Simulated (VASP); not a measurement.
VASP runs on TiN (rock salt) share one base input (PBE GGA, plane waves, VASP's PBE PAW potentials (set 64)) and change the settings named in each case.

INCAR:
```
# general
SYSTEM =TiN
PREC   =Accurate
ENCUT  =520
LREAL  =.FALSE.
LASPH  =.TRUE.

# electronic loop
EDIFF  =1E-6
NELM   =100
ALGO   =Normal
LMAXMIX=4

# smearing
ISMEAR =1
SIGMA  =0.1

# functional
GGA    =PE

# ions
ISIF   =2

# output
LWAVE  =.FALSE.
LCHARG =.FALSE.
```

**KPOINTS**
```
Automatic mesh
0
Gamma
13 13 13
0 0 0
```

**POSCAR**
```
TiN
1.0
  0.0000000000   2.1624000000   2.1624000000
  2.1624000000   0.0000000000   2.1624000000
  2.1624000000   2.1624000000   0.0000000000
Ti N
1 1
Cartesian
  0.0000000000   0.0000000000   0.0000000000
  2.1624000000   2.1624000000   2.1624000000
```

POTCAR, in this order: Ti_sv N (PBE.64 set). Program: vasp_std.

```
change                           E(σ→0) (eV/atom)  pressure (GPa)  −TS (eV)  irreducible k-points
-------------------------------  ----------------  --------------  --------  --------------------
base run                                  -9.7971          -13.11   -0.0006                    84
KPOINTS 1×1×1 Γ-centred mesh              -0.3304          119.26   -0.1343                     1
KPOINTS 2×2×2 Γ-centred mesh              -9.5032           -9.17   -0.0092                     3
KPOINTS 10×10×10 Γ-centred mesh           -9.7973          -13.08   -0.0012                    47
KPOINTS 15×15×15 Γ-centred mesh           -9.7967          -13.06    0.0004                   120
KPOINTS 16×16×16 Γ-centred mesh           -9.7964          -13.08   -0.0012                   145
KPOINTS 18×18×18 Γ-centred mesh           -9.7965          -13.06    0.0002                   195
```

Left out are runs that ran out of time, are held back, or changed the cell or the kind of run, fixed moments of cells without a moment, rows past the twelfth, gaps on odd meshes, pressures of charged cells and columns that move by less than the noise.

The compound is TiN in the rock salt structure. The cell was not relaxed at this level. The electron count is odd and the run is not spin-polarised, which forces a metal.
